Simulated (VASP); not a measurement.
A cell of SrTe (rock salt) near equilibrium:

```xyz
2
Lattice="0.0000 3.3618 3.3618 3.3618 0.0000 3.3618 3.3618 3.3618 0.0000" Properties=species:S:1:pos:R:3 pbc="T T T"
Sr     0.0000     0.0000     0.0000
Te     3.3618     3.3618     3.3618
```

All values below come from PBE GGA, VASP's PBE PAW potentials (set 64) (plane waves; VASP 6.6.1).

Unless said otherwise, spin-orbit coupling is left out, though it shifts the bands of the heavy elements here.

```
run               ΔE (meV/atom)   σxx   σyy   σzz  largest shear component, with its sign (GPa)  largest force (eV/Å)  gap (eV)
----------------  -------------  ----  ----  ----  --------------------------------------------  --------------------  --------
as it is                    0.0  0.01  0.01  0.01                                          0.00                 0.000      1.77
after one change            2.2  1.25  0.18  0.18                                          0.00                 0.000      1.71
```
Stress is in GPa, positive when the cell is compressed; gaps are those on the k-mesh, and 0.00 means metallic.

Task: Name the change that produced these shifts.
A) shear strain γ_xy = +0.5 %
B) shear strain γ_xz = -0.5 %
C) atom 2 (Te) moved by -0.200 Å along z
D) uniaxial strain of -1.5 % along x

Result: D, uniaxial strain of -1.5 % along x

The compound is SrTe in the rock salt structure.
